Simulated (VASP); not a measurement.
All values below come from PBE GGA, VASP's PBE PAW potentials (set 64) (plane waves; VASP).

Input for VASP

### INCAR
```
SYSTEM = GaSb(110) slab
PREC = Normal
ENCUT = 400
EDIFF = 1E-5
NELM = 100
ALGO = Normal
LREAL = .FALSE.
LASPH = .TRUE.
ISMEAR = 0
SIGMA = 0.05
GGA = PE
LMAXMIX = 4
LWAVE = .TRUE.
LCHARG = .FALSE.
NELMIN = 4
LDIPOL = .TRUE.
IDIPOL = 3
DIPOL = 0.5 0.5 0.5
IBRION = 2
ISIF = 2
NSW = 50
EDIFFG = -0.03
```

### KPOINTS
```
kpoints
0
Gamma
  4 5 1
```

File POSCAR:
```
GaSb(110) slab
1
    6.2177892076     0.0000000000     0.0000000000
    0.0000000000     4.3966405404    -0.0000000000
   -0.0000000000    -0.0000000000    28.4795682329
Ga Sb
6 6
Direct
  0.0000000000   0.0000000000   0.6929730000
  0.5000000000   0.5000000000   0.6157840000
  0.0000000000   0.0000000000   0.5385950000
  0.5000000000   0.5000000000   0.4614050000
  0.0000000000   0.0000000000   0.3842160000
  0.5000000000   0.5000000000   0.3070270000
  0.2500000000   0.0000000000   0.6157840000
  0.7500000000   0.5000000000   0.6929730000
  0.2500000000   0.0000000000   0.4614050000
  0.7500000000   0.5000000000   0.5385950000
  0.2500000000   0.0000000000   0.3070270000
  0.7500000000   0.5000000000   0.3842160000
```

POTCAR, in this order: Ga_d Sb (PBE.64 set). Program: vasp_std.

The resulting files:

File OUTCAR:
```
 ion  position               nearest neighbor table
   1  0.000  0.000  0.693-   7 2.69   8 2.69   8 2.69
   2  0.500  0.500  0.616-  10 2.69   8 2.69   7 2.69   7 2.69
   3  0.000  0.000  0.539-   7 2.69  10 2.69  10 2.69   9 2.69
   4  0.500  0.500  0.461-  12 2.69   9 2.69   9 2.69  10 2.69
   5  0.000  0.000  0.384-   9 2.69  11 2.69  12 2.69  12 2.69
   6  0.500  0.500  0.307-  12 2.69  11 2.69  11 2.69
   7  0.250  0.000  0.616-   3 2.69   1 2.69   2 2.69   2 2.69
   8  0.750  0.500  0.693-   2 2.69   1 2.69   1 2.69
   9  0.250  0.000  0.461-   5 2.69   4 2.69   4 2.69   3 2.69
  10  0.750  0.500  0.539-   2 2.69   3 2.69   3 2.69   4 2.69
  11  0.250  0.000  0.307-   5 2.69   6 2.69   6 2.69
  12  0.750  0.500  0.384-   4 2.69   6 2.69   5 2.69   5 2.69
  LATTYP: Found a simple orthorhombic cell.
 ALAT       =     4.3966405404
 B/A-ratio  =     1.4142136821
 C/A-ratio  =     6.4775748600
 Subroutine PRICEL returns:
 Original cell was already a primitive cell.
 Subroutine GETGRP returns: Found  4 space group operations
The static configuration has the point symmetry C_1h.
 The point group associated with its full space group is C_2v.
The dynamic configuration has the point symmetry C_1h.
 Subroutine INISYM returns: Found  4 space group operations
 Subroutine IBZKPT returns following result:
 Found      9 irreducible k-points:

 Following reciprocal coordinates:
            Coordinates               Weight
  0.000000  0.000000  0.000000      1.000000
  0.250000  0.000000  0.000000      2.000000
  0.500000  0.000000  0.000000      1.000000
  0.000000  0.200000  0.000000      2.000000
  0.250000  0.200000  0.000000      4.000000
  0.500000  0.200000  0.000000      2.000000
  0.000000  0.400000  0.000000      2.000000
  0.250000  0.400000  0.000000      4.000000
  0.500000  0.400000  0.000000      2.000000
   k-points           NKPTS =      9   k-points in BZ     NKDIM =      9   number of bands    NBANDS=     64
   number of dos      NEDOS =    301   number of ions     NIONS =     12
...
```

### OSZICAR
```
...
DAV:   4    -0.425829539921E+02   -0.14107E-04   -0.42575E-04  1472   0.253E-01    0.212E-02
DAV:   5    -0.425829583954E+02   -0.44034E-05   -0.75976E-05  1200   0.158E-01
  11 F= -.42582958E+02 E0= -.42582958E+02  d E =-.226228E-01
       N       E                     dE             d eps       ncg     rms          rms(c)
DAV:   1    -0.425756817227E+02    0.72723E-02   -0.57437E+00  1264   0.948E+00    0.180E-01
DAV:   2    -0.425921507500E+02   -0.16469E-01   -0.16697E-01  1576   0.201E+00    0.704E-02
DAV:   3    -0.425924475612E+02   -0.29681E-03   -0.38438E-03  1728   0.313E-01    0.434E-02
DAV:   4    -0.425924574669E+02   -0.99057E-05   -0.26216E-04  1360   0.142E-01    0.238E-02
DAV:   5    -0.425924588790E+02   -0.14121E-05   -0.62798E-05  1168   0.177E-01
  12 F= -.42592459E+02 E0= -.42592459E+02  d E =-.950048E-02
       N       E                     dE             d eps       ncg     rms          rms(c)
DAV:   1    -0.425926493705E+02   -0.19190E-03   -0.38042E-01  1288   0.242E+00    0.472E-02
DAV:   2    -0.425935086883E+02   -0.85932E-03   -0.87051E-03  1608   0.438E-01    0.177E-02
DAV:   3    -0.425935319118E+02   -0.23224E-04   -0.24517E-04  1784   0.735E-02    0.994E-03
DAV:   4    -0.425935334297E+02   -0.15179E-05   -0.74456E-06   792   0.336E-02
  13 F= -.42593533E+02 E0= -.42593533E+02  d E =-.105750E-01
       N       E                     dE             d eps       ncg     rms          rms(c)
DAV:   1    -0.425902155194E+02    0.33164E-02   -0.15092E+00  1272   0.483E+00    0.896E-02
DAV:   2    -0.425939287992E+02   -0.37133E-02   -0.37609E-02  1592   0.943E-01    0.356E-02
DAV:   3    -0.425940162771E+02   -0.87478E-04   -0.10236E-03  1832   0.148E-01    0.212E-02
DAV:   4    -0.425940176310E+02   -0.13539E-05   -0.29092E-05  1032   0.745E-02
  14 F= -.42594018E+02 E0= -.42594018E+02  d E =-.110592E-01
       N       E                     dE             d eps       ncg     rms          rms(c)
DAV:   1    -0.425908469403E+02    0.31693E-02   -0.30721E+00  1272   0.684E+00    0.111E-01
DAV:   2    -0.425992563404E+02   -0.84094E-02   -0.85334E-02  1544   0.140E+00    0.546E-02
DAV:   3    -0.425994545085E+02   -0.19817E-03   -0.23188E-03  1680   0.287E-01    0.350E-02
DAV:   4    -0.425994626429E+02   -0.81343E-05   -0.16262E-04  1408   0.204E-01    0.189E-02
DAV:   5    -0.425994681747E+02   -0.55318E-05   -0.53280E-05  1064   0.119E-01
  15 F= -.42599468E+02 E0= -.42599468E+02  d E =-.545054E-02
       N       E                     dE             d eps       ncg     rms          rms(c)
DAV:   1    -0.425995620432E+02   -0.99400E-04   -0.69359E-01  1280   0.326E+00    0.510E-02
DAV:   2    -0.426012367598E+02   -0.16747E-02   -0.16984E-02  1544   0.614E-01    0.250E-02
DAV:   3    -0.426012860777E+02   -0.49318E-04   -0.54078E-04  1712   0.143E-01    0.156E-02
DAV:   4    -0.426012898185E+02   -0.37407E-05   -0.38304E-05   944   0.113E-01
  16 F= -.42601290E+02 E0= -.42601290E+02  d E =-.727219E-02
       N       E                     dE             d eps       ncg     rms          rms(c)
DAV:   1    -0.425958364692E+02    0.54496E-02   -0.27603E+00  1280   0.654E+00    0.104E-01
DAV:   2    -0.426032942300E+02   -0.74578E-02   -0.75629E-02  1544   0.133E+00    0.522E-02
DAV:   3    -0.426034757141E+02   -0.18148E-03   -0.21196E-03  1648   0.299E-01    0.331E-02
DAV:   4    -0.426034871898E+02   -0.11476E-04   -0.19477E-04  1400   0.230E-01    0.191E-02
DAV:   5    -0.426034945522E+02   -0.73624E-05   -0.76466E-05  1216   0.114E-01
  17 F= -.42603495E+02 E0= -.42603495E+02  d E =-.947692E-02
       N       E                     dE             d eps       ncg     rms          rms(c)
DAV:   1    -0.426027805863E+02    0.70660E-03   -0.43745E-01  1288   0.260E+00    0.403E-02
DAV:   2    -0.426038213281E+02   -0.10407E-02   -0.10550E-02  1552   0.487E-01    0.203E-02
DAV:   3    -0.426038520622E+02   -0.30734E-04   -0.33992E-04  1624   0.131E-01    0.125E-02
DAV:   4    -0.426038554051E+02   -0.33428E-05   -0.33650E-05   968   0.108E-01
  18 F= -.42603855E+02 E0= -.42603855E+02  d E =-.983777E-02
       N       E                     dE             d eps       ncg     rms          rms(c)
DAV:   1    -0.426044488135E+02   -0.59675E-03   -0.64749E-01  1312   0.310E+00    0.790E-02
DAV:   2    -0.426062731960E+02   -0.18244E-02   -0.18804E-02  1600   0.638E-01    0.301E-02
DAV:   3    -0.426063268110E+02   -0.53615E-04   -0.64315E-04  1648   0.179E-01    0.174E-02
DAV:   4    -0.426063335349E+02   -0.67239E-05   -0.67279E-05  1112   0.126E-01
  19 F= -.42606334E+02 E0= -.42606334E+02  d E =-.247813E-02
       N       E                     dE             d eps       ncg     rms          rms(c)
DAV:   1    -0.426064073706E+02   -0.80560E-04   -0.15745E-02  1352   0.488E-01    0.130E-02
DAV:   2    -0.426064560553E+02   -0.48685E-04   -0.48997E-04  1616   0.107E-01    0.682E-03
DAV:   3    -0.426064578050E+02   -0.17497E-05   -0.14260E-05   840   0.443E-02    0.377E-03
DAV:   4    -0.426064590991E+02   -0.12941E-05   -0.42860E-06   736   0.291E-02
  20 F= -.42606459E+02 E0= -.42606459E+02  d E =-.260369E-02
       N       E                     dE             d eps       ncg     rms          rms(c)
DAV:   1    -0.426063122451E+02    0.14556E-03   -0.61901E-02  1328   0.945E-01    0.238E-02
DAV:   2    -0.426064790023E+02   -0.16676E-03   -0.17167E-03  1600   0.188E-01    0.901E-03
DAV:   3    -0.426064840226E+02   -0.50202E-05   -0.57984E-05  1344   0.535E-02    0.548E-03
DAV:   4    -0.426064849084E+02   -0.88581E-06   -0.71334E-06   752   0.429E-02
  21 F= -.42606485E+02 E0= -.42606485E+02  d E =-.262950E-02
       N       E                     dE             d eps       ncg     rms          rms(c)
DAV:   1    -0.426064481579E+02    0.35865E-04   -0.20712E-02  1296   0.547E-01    0.145E-02
DAV:   2    -0.426065040601E+02   -0.55902E-04   -0.57682E-04  1600   0.113E-01    0.512E-03
DAV:   3    -0.426065053648E+02   -0.13047E-05   -0.18421E-05   904   0.327E-02    0.264E-03
DAV:   4    -0.426065056295E+02   -0.26467E-06   -0.40611E-06   592   0.315E-02
  22 F= -.42606506E+02 E0= -.42606506E+02  d E =-.265022E-02
       N       E                     dE             d eps       ncg     rms          rms(c)
DAV:   1    -0.426064942883E+02    0.11077E-04   -0.51397E-03  1296   0.270E-01    0.764E-03
DAV:   2    -0.426065076165E+02   -0.13328E-04   -0.13797E-04  1584   0.550E-02    0.290E-03
DAV:   3    -0.426065079877E+02   -0.37117E-06   -0.45004E-06   624   0.172E-02    0.137E-03
DAV:   4    -0.426065081189E+02   -0.13125E-06   -0.11017E-06   600   0.148E-02
  23 F= -.42606508E+02 E0= -.42606508E+02  d E =-.265271E-02
       N       E                     dE             d eps       ncg     rms          rms(c)
DAV:   1    -0.426065081004E+02   -0.11275E-06   -0.83510E-04  1280   0.110E-01    0.315E-03
DAV:   2    -0.426065098169E+02   -0.17165E-05   -0.18026E-05   704   0.222E-02    0.144E-03
DAV:   3    -0.426065100983E+02   -0.28143E-06   -0.31109E-06   576   0.142E-02    0.555E-04
DAV:   4    -0.426065102079E+02   -0.10960E-06   -0.11799E-06   576   0.114E-02
  24 F= -.42606510E+02 E0= -.42606510E+02  d E =-.265480E-02
       N       E                     dE             d eps       ncg     rms          rms(c)
DAV:   1    -0.426065871935E+02   -0.77095E-04   -0.18739E-01  1272   0.164E+00    0.395E-02
DAV:   2    -0.426070652472E+02   -0.47805E-03   -0.49145E-03  1552   0.316E-01    0.140E-02
DAV:   3    -0.426070800417E+02   -0.14794E-04   -0.18189E-04  1608   0.743E-02    0.892E-03
DAV:   4    -0.426070800944E+02   -0.52694E-07   -0.81208E-06   736   0.546E-02
  25 F= -.42607080E+02 E0= -.42607080E+02  d E =-.569886E-03
```

### OUTCAR
```
------------------------ aborting loop because EDIFF is reached ----------------------------------------
  FORCE on cell =-STRESS in cart. coord.  units (eV):
  Direction    XX          YY          ZZ          XY          YZ          ZX
  --------------------------------------------------------------------------------------
  Total       -1.4712515     -1.8343097     -0.7317383      0.0000000      0.0000000      0.0000000
  in kB       -3.0276603     -3.7747908     -1.5058303      0.0000000      0.0000000      0.0000000
  external PRESSURE =      -2.7694271 kB  Pullay stress =       0.0000000 kB
  volume of cell :      778.56
      direct lattice vectors                 reciprocal lattice vectors
     6.217789208  0.000000000  0.000000000     0.160828868  0.000000000  0.000000000
     0.000000000  4.396640540  0.000000000     0.000000000  0.227446386  0.000000000
     0.000000000  0.000000000 28.479568233     0.000000000  0.000000000  0.035112892
 POSITION                                       TOTAL-FORCE (eV/Angst)
 -----------------------------------------------------------------------------------
      5.86642      0.00000     19.23515        -0.008859      0.000000     -0.020164
      3.24437      2.19832     17.65169         0.002210      0.000000     -0.016108
      0.09832      0.00000     15.29750        -0.003998      0.000000     -0.003568
      3.20722      2.19832     13.18207        -0.003998      0.000000      0.003568
      0.13547      0.00000     10.82788         0.002210      0.000000      0.016108
      2.75752      2.19832      9.24442        -0.008859      0.000000      0.020164
      1.67765      0.00000     17.50641         0.011254      0.000000     -0.018167
      4.56726      2.19832     20.02101         0.004348      0.000000      0.002413
      1.64490      0.00000     13.09026        -0.004956      0.000000     -0.007678
      4.75380      2.19832     15.38931        -0.004956      0.000000      0.007678
      1.45837      0.00000      8.45856         0.004348      0.000000     -0.002413
      4.78655      2.19832     10.97316         0.011254      0.000000      0.018167
 -----------------------------------------------------------------------------------
    total drift:                                0.003035     -0.000000     -0.000010
  FREE ENERGIE OF THE ION-ELECTRON SYSTEM (eV)
  ---------------------------------------------------
  free  energy   TOTEN  =       -42.6070800944 eV

  energy  without entropy=      -42.6070800943  energy(sigma->0) =      -42.60708009

 reached required accuracy - stopping structural energy minimisation
```
(Selected blocks of OUTCAR.)

File CONTCAR:
```
GaSb(110) slab
   1.00000000000000
     6.2177892076000001    0.0000000000000000    0.0000000000000000
     0.0000000000000000    4.3966405404000000    0.0000000000000000
     0.0000000000000000    0.0000000000000000   28.4795682329000002
  Ga              Sb
     6     6
Direct
     0.9434889955463537    0.0000000000000000    0.6754016835996353
     0.5217878476838872    0.5000000000000000    0.6198019882886496
     0.0158132022164928    0.0000000000000000    0.5371393159222397
     0.5158132022164930    0.5000000000000000    0.4628606840777601
     0.0217878476838873    0.0000000000000000    0.3801980117113505
     0.4434889955463536    0.5000000000000000    0.3245983164003651
     0.2698151164936040    0.0000000000000000    0.6147006343514317
     0.7345472913129539    0.5000000000000000    0.7029954383457110
     0.2645475467467082    0.0000000000000000    0.4596369765853677
     0.7645475467467081    0.5000000000000000    0.5403630234146323
     0.2345472913129541    0.0000000000000000    0.2970045616542890
     0.7698151164936038    0.5000000000000000    0.3852993656485683
```

The cell is a thin slab with vacuum, built from GaSb (zinc blende): (110) face.
